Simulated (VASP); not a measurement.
# EuH3Pt (Pm-3m) in VASP: single point with PBE

Aim: the single point of EuH3Pt with PBE.

Everything below comes from runs of VASP 6.6.1. Logs are shortened: lines on timing, memory, paths and dates and some standing lists are left out, and cuts for length are marked.

## Step 1: Starting point

The structure is cubic, space group Pm-3m (No. 221). Conventional cell: a = 3.877 Å, b = 3.877 Å, c = 3.877 Å, α = 90.00°, β = 90.00°, γ = 90.00°. Pt (site symmetry m-3m) is surrounded by 6 H at 1.94 Å. H (site symmetry 4/mmm) is surrounded by 2 Pt at 1.94 Å. Around H (site symmetry 4/mmm) lie 2 Pt at 1.94 Å. Eu (site symmetry m-3m) has 12 H at 2.74 Å as nearest neighbours.

The cell was built by a generator and needn't be a form met in nature.

## Step 2: Single point, PBE, collinear spin, twin_end start

Contents of INCAR:

```
SYSTEM = EuH3Pt
  PREC = Accurate
  ENCUT = 520
  EDIFF = 1E-7
  ISMEAR = 0
  SIGMA = 0.0124
  LREAL = .False.
  LASPH = .True.
  NELM = 150
  ALGO = Normal
  ISIF = 2
  LWAVE = .False.
  LCHARG = .True.
  ISPIN = 2
  MAGMOM = 0.04 0.04 0 0 0 0 0 0 7.42 7.42
  LORBIT = 11
  LMAXMIX = 6
  GGA = PE
  LELF = .True.
  LVHAR = .True.
  NBANDS = 45
```

Contents of KPOINTS:

```
regular mesh
0
Gamma
  6 3 6
  0 0 0
```

Contents of POSCAR:

```
EuH3Pt
1.0
    3.8773991000      0.0000000000      0.0000000000
    0.0000000000      7.7547982000      0.0000000000
    0.0000000000      0.0000000000      3.8773991000
Pt H Eu
2 6 2
Direct
    0.0000000000      0.0000000000      0.0000000000
    0.0000000000      0.5000000000      0.0000000000
    0.5000000000      0.0000000000      0.0000000000
    0.5000000000      0.5000000000      0.0000000000
    0.0000000000      0.2500000000      0.0000000000
    0.0000000000      0.7500000000      0.0000000000
    0.0000000000      0.0000000000      0.5000000000
    0.0000000000      0.5000000000      0.5000000000
    0.5000000000      0.2500000000      0.5000000000
    0.5000000000      0.7500000000      0.5000000000
```

Potentials or basis: VASP PAW PBE potentials, release 64 (Pt, H, Eu).

Launch:

```console
> cat potpaw_PBE.64/Pt/POTCAR potpaw_PBE.64/H/POTCAR potpaw_PBE.64/Eu/POTCAR > POTCAR
> mpirun -np 1 vasp_std > vasp.out
```

OUTCAR:

```text
SYSTEM = EuH3Pt
   PREC = Accurate
   ENCUT = 520
   EDIFF = 1E-7
   ISMEAR = 0
   LREAL = .False.
   LASPH = .True.
   NELM = 150
   ISIF = 2
   ISPIN = 2
   LORBIT = 11
   GGA = PE

 ion  position               nearest neighbor table
   1  0.000  0.000  0.000-   3 1.94   5 1.94   6 1.94   7 1.94   7 1.94   3 1.94   9 3.36   9 3.36
                            10 3.36  10 3.36   9 3.36  10 3.36   9 3.36  10 3.36
   2  0.000  0.500  0.000-   4 1.94   5 1.94   6 1.94   8 1.94   8 1.94   4 1.94   9 3.36   9 3.36
                            10 3.36  10 3.36   9 3.36  10 3.36   9 3.36  10 3.36
   3  0.500  0.000  0.000-   1 1.94   1 1.94
   4  0.500  0.500  0.000-   2 1.94   2 1.94
   5  0.000  0.250  0.000-   1 1.94   2 1.94
   6  0.000  0.750  0.000-   1 1.94   2 1.94
   7  0.000  0.000  0.500-   1 1.94   1 1.94
   8  0.000  0.500  0.500-   2 1.94   2 1.94
   9  0.500  0.250  0.500-   1 3.36   2 3.36   1 3.36   2 3.36   1 3.36   2 3.36   1 3.36   2 3.36

  10  0.500  0.750  0.500-   1 3.36   2 3.36   1 3.36   2 3.36   1 3.36   2 3.36   1 3.36   2 3.36

  LATTYP: Found a simple tetragonal cell.
 ALAT       =     3.8773991000
 C/A-ratio  =     2.0000000000

  Lattice vectors:

 A1 = (  -3.8773991000,   0.0000000000,   0.0000000000)
 A2 = (   0.0000000000,   0.0000000000,   3.8773991000)
 A3 = (   0.0000000000,   7.7547982000,   0.0000000000)

Analysis of symmetry for initial positions (statically):
=====================================================================
 Subroutine PRICEL returns following result:

  LATTYP: Found a simple cubic cell.
 ALAT       =     3.8773991000
[... 12 lines left out ...]
 Subroutine GETGRP returns: Found 16 space group operations
 (whereof 16 operations were pure point group operations)
 out of a pool of 16 trial point group operations.

The static configuration has the point symmetry D_4h.

Analysis of symmetry for dynamics (positions and initial velocities):
=====================================================================
 Subroutine PRICEL returns following result:

  LATTYP: Found a simple cubic cell.
 ALAT       =     3.8773991000
[... 12 lines left out ...]
 Subroutine GETGRP returns: Found 16 space group operations
 (whereof 16 operations were pure point group operations)
 out of a pool of 16 trial point group operations.

The dynamic configuration has the point symmetry D_4h.

Analysis of structural, dynamic, and magnetic symmetry:
=====================================================================
 Subroutine PRICEL returns following result:

  LATTYP: Found a simple cubic cell.
 ALAT       =     3.8773991000
[... 12 lines left out ...]
 Subroutine GETGRP returns: Found 16 space group operations
 (whereof 16 operations were pure point group operations)
 out of a pool of 16 trial point group operations.

The overall configuration has the point symmetry D_4h.

 Subroutine INISYM returns: Found 16 space group operations
 (whereof 16 operations are pure point group operations),
 and found     2 'primitive' translations

----------------------------------------------------------------------------------------

                                     Primitive cell

  volume of cell :      58.2937

  direct lattice vectors                    reciprocal lattice vectors
     3.877399100  0.000000000  0.000000000     0.257904841  0.000000000  0.000000000
     0.000000000  3.877399100  0.000000000     0.000000000  0.257904841  0.000000000
     0.000000000  0.000000000  3.877399100     0.000000000  0.000000000  0.257904841

  length of vectors
     3.877399100  3.877399100  3.877399100     0.257904841  0.257904841  0.257904841

  position of ions in fractional coordinates (direct lattice)
     0.000000000  0.000000000  0.000000000
     0.500000000  0.000000000  0.000000000
     0.000000000  0.500000000  0.000000000
     0.000000000  0.000000000  0.500000000
     0.500000000  0.500000000  0.500000000

  ion indices of the primitive-cell ions
[... 64 lines left out ...]
   PREC   = accura    normal or accurate (medium, high low for compatibility)
   ISTART =      0    job   : 0-new  1-cont  2-samecut
   ICHARG =      2    charge: 1-file 2-atom 10-const
   ISPIN  =      2    spin polarized calculation?
   LNONCOLLINEAR =      F non collinear calculations
   LSORBIT =      F    spin-orbit coupling
   LASPH  =      T    aspherical Exc in radial PAW
   ENCUT  =  520.0 eV  38.22 Ry    6.18 a.u.   7.21 14.42  7.21*2*pi/ulx,y,z
   NELM   =    150;   NELMIN=  2; NELMDL= -5     # of ELM steps
   EDIFF  = 0.1E-06   stopping-criterion for ELM
   LREAL  =      F    real-space projection
   EDIFFG = 0.1E-05   stopping-criterion for IOM
   NSW    =      0    number of steps for IOM
   IBRION =     -1    ionic relax: 0-MD 1-quasi-New 2-CG
   NFREE  =      0    steps in history (QN), initial steepest desc. (CG)
   ISIF   =      2    stress and relaxation
   ISYM   =      2    0-nonsym 1-usesym 2-fastsym
   POTIM  = 0.5000    time-step for ionic-motion
   TEBEG  =    0.0;   TEEND  =   0.0 temperature during run
   PSTRESS=    0.0 pullay stress
   NELECT =      60.0000    total number of electrons
   NUPDOWN=      -1.0000    fix difference up-down
   EMIN   =  10.00;   EMAX   =-10.00  energy-range for DOS
   EFERMI =   0.00;   METHOD = LEGACY
   ISMEAR =     0;   SIGMA  =   0.01  broadening in eV -4-tet -1-fermi 0-gaus
   EFERMI_NEDOS =   21; number of points for ismear=-14 and -15
   IALGO  =     38    algorithm
   IMIX   =      4    mixing-type and parameters
     AMIX     =   0.40;   BMIX     =  1.00
     AMIX_MAG =   1.60;   BMIX_MAG =  1.00
  volume/ion in A,a.u.               =      11.66        78.68
  Fermi-wavevector in a.u.,A,eV,Ry     =   1.311922  2.479173 23.417529  1.721140
  Thomas-Fermi vector in A             =   2.442350
   LORBIT       =     11    0 simple, 1 ext, 2 COOP (PROOUT), +10 PAW based schemes
   GGA     = PE    functional components
   LHFCALC =     F    Hartree Fock is set to
   AEXX    =    0.0000 exact exchange contribution
   IVDW    =     0    specifies the selected vdW correction
   LEPSILON=     F    determine dielectric tensor
   LRPA    =     F    only Hartree local field effects (RPA)
 spin polarized calculation
 Gauss-broadening in eV      SIGMA  =   0.01
  energy-cutoff  :      520.00
  volume of cell :      116.59
 maximum number of plane-waves:      3164
 NGX is ok and might be reduce to    30
   NGX = 15   NGY = 29   NGZ = 15

 number of electron      60.0000005 magnetization      14.3712771

 Free energy of the ion-electron system (eV)
  ---------------------------------------------------
  ext. energy  EPLUGINS =         0.00000000
  ---------------------------------------------------
  free energy    TOTEN  =       -60.88912289 eV

  energy without entropy =      -60.88858798  energy(sigma->0) =      -60.88885543

 E-fermi :   5.5827     XC(G=0): -10.8176

 val. band max:        5.5039099093   @ k =   0.1667   0.3333   0.1667
 cond. band min:       5.5827873698   @ k =   0.1667   0.3333   0.1667
 fundamental gap:      0.0788774604
 Fermi energy:         5.5826877843

 spin component 1

 k-point     1 :       0.0000    0.0000    0.0000
  band No.  band energies     occupation
      1     -36.1698      1.00000
      2     -36.1565      1.00000
      3     -15.2149      1.00000
      4     -14.8858      1.00000
      5     -14.8858      1.00000
      6     -14.8858      1.00000
[... 889 lines left out ...]
     41       8.4296      0.00000
     42       8.7438      0.00000
 Fermi energy:         5.5826877843

 spin component 2

 k-point     1 :       0.0000    0.0000    0.0000
  band No.  band energies     occupation
      1     -33.0622      1.00000
      2     -33.0446      1.00000
      3     -13.0422      1.00000
      4     -12.6005      1.00000
      5     -12.6005      1.00000
      6     -12.6005      1.00000
[... 889 lines left out ...]
     41      10.3426      0.00000
     42      10.3426      0.00000
 [bands above 42 left out]

------------------------ aborting loop because EDIFF is reached ----------------------------------------

  FORCE on cell =-STRESS in cart. coord.  units (eV):
  Direction    XX          YY          ZZ          XY          YZ          ZX
  --------------------------------------------------------------------------------------
  -------------------------------------------------------------------------------------
  Total       -3.8613616     -3.8613833     -3.8613616      0.0000000      0.0000000      0.0000000
  in kB      -53.0639468    -53.0642446    -53.0639468      0.0000000      0.0000000      0.0000000
  external PRESSURE =     -53.0640461 kB  Pullay stress =       0.0000000 kB

 VOLUME and BASIS-vectors are now :
 -----------------------------------------------------------------------------
  energy-cutoff  :      520.00
  volume of cell :      116.59
      direct lattice vectors                 reciprocal lattice vectors
     3.877399100  0.000000000  0.000000000     0.257904841  0.000000000  0.000000000
     0.000000000  7.754798200  0.000000000     0.000000000  0.128952421  0.000000000
     0.000000000  0.000000000  3.877399100     0.000000000  0.000000000  0.257904841

 POSITION                                       TOTAL-FORCE (eV/Angst)
 -----------------------------------------------------------------------------------
      0.00000      0.00000      0.00000         0.000000      0.000000      0.000000
      0.00000      3.87740      0.00000         0.000000      0.000000      0.000000
      1.93870      0.00000      0.00000         0.000000      0.000000      0.000000
      1.93870      3.87740      0.00000         0.000000      0.000000      0.000000
      0.00000      1.93870      0.00000         0.000000      0.000000      0.000000
      0.00000      5.81610      0.00000         0.000000     -0.000000      0.000000
      0.00000      0.00000      1.93870         0.000000      0.000000      0.000000
      0.00000      3.87740      1.93870        -0.000000      0.000000      0.000000
      1.93870      1.93870      1.93870         0.000000      0.000000     -0.000000
      1.93870      5.81610      1.93870         0.000000      0.000000     -0.000000
 -----------------------------------------------------------------------------------
    total drift:                                0.000000      0.000000     -0.000000

  FREE ENERGIE OF THE ION-ELECTRON SYSTEM (eV)
  ---------------------------------------------------
  free  energy   TOTEN  =       -60.8891228901 eV

  energy  without entropy=      -60.8885879787  energy(sigma->0) =      -60.88885543

 total charge

# of ion       s       p       d       f       tot
--------------------------------------------------
    1        0.680   0.555   8.149   0.000   9.384
    2        0.680   0.555   8.149   0.000   9.384
    3        0.478   0.021   0.000   0.000   0.499
    4        0.478   0.021   0.000   0.000   0.499
    5        0.478   0.021   0.000   0.000   0.499
    6        0.478   0.021   0.000   0.000   0.499
    7        0.478   0.021   0.000   0.000   0.499
    8        0.478   0.021   0.000   0.000   0.499
    9        2.026   5.755   0.299   6.683  14.763
   10        2.026   5.755   0.299   6.683  14.763
--------------------------------------------------
tot          8.279  12.748  16.896  13.366  51.289

 magnetization (x)

# of ion       s       p       d       f       tot
--------------------------------------------------
    1       -0.002   0.038   0.045   0.000   0.081
    2       -0.002   0.038   0.045   0.000   0.081
    3       -0.005   0.001   0.000   0.000  -0.004
    4       -0.005   0.001   0.000   0.000  -0.004
    5       -0.005   0.001   0.000   0.000  -0.004
    6       -0.005   0.001   0.000   0.000  -0.004
    7       -0.005   0.001   0.000   0.000  -0.004
    8       -0.005   0.001   0.000   0.000  -0.004
    9       -0.013  -0.110   0.101   6.656   6.634
   10       -0.013  -0.110   0.101   6.656   6.634
--------------------------------------------------
tot         -0.063  -0.135   0.292  13.311  13.405
```

It took 5.8 min on 1 thread of Intel Xeon Platinum 8488C (Sapphire Rapids), shared host; peak memory 0.38 GiB.

Results:

```yaml
Free_energy: -60.8891 eV
Pressure: -5.3 GPa
Band_gap_on_the_k_mesh: none (metal or under the smearing width)
Net_moment: 14.37 μB per cell
Site_moments: Pt +0.08; H -0.00; Eu +6.63 μB
Valence_electrons_inside_the_program's_atomic_spheres: Pt 9.38; H 0.50; Eu 14.76
```

Levels at points of the mesh, in eV from the Fermi level:
Spin up:
| k point | band 34 | band 35 | band 36 | band 37 | band 38 | band 39 | band 40 | band 41 |
| --- | --- | --- | --- | --- | --- | --- | --- | --- |
| (0.00, 0.00, 0.00) | -0.37 | -0.34 | -0.09 | 0.74 | 0.74 | 0.84 | 0.84 | 3.72 |
| (0.50, 0.00, 0.00) | -0.39 | -0.37 | -0.37 | -0.34 | -0.09 | 0.84 | 0.84 | 1.14 |
| (0.50, 0.00, 0.50) | -0.45 | -0.43 | -0.42 | -0.42 | -0.39 | 0.06 | 1.14 | 3.41 |
Spin down:
```
           k point  band 20  band 21  band 22  band 23  band 24  band 25  band 26  band 27
(0.00, 0.00, 0.00)    -3.43    -3.19     0.81     1.46     1.46     1.52     1.52     3.18
(0.50, 0.00, 0.00)    -3.43    -3.42    -3.19    -3.01     0.81     1.52     1.52     1.89
(0.50, 0.00, 0.50)    -4.03    -3.42    -3.39    -3.39    -3.01    -1.85     1.89     3.88
```

Caveat: without U or exact exchange the f levels are misplaced, which can close gaps and shift moments and volumes. The run has no spin-orbit coupling, so splittings on Eu, Pt are missing.
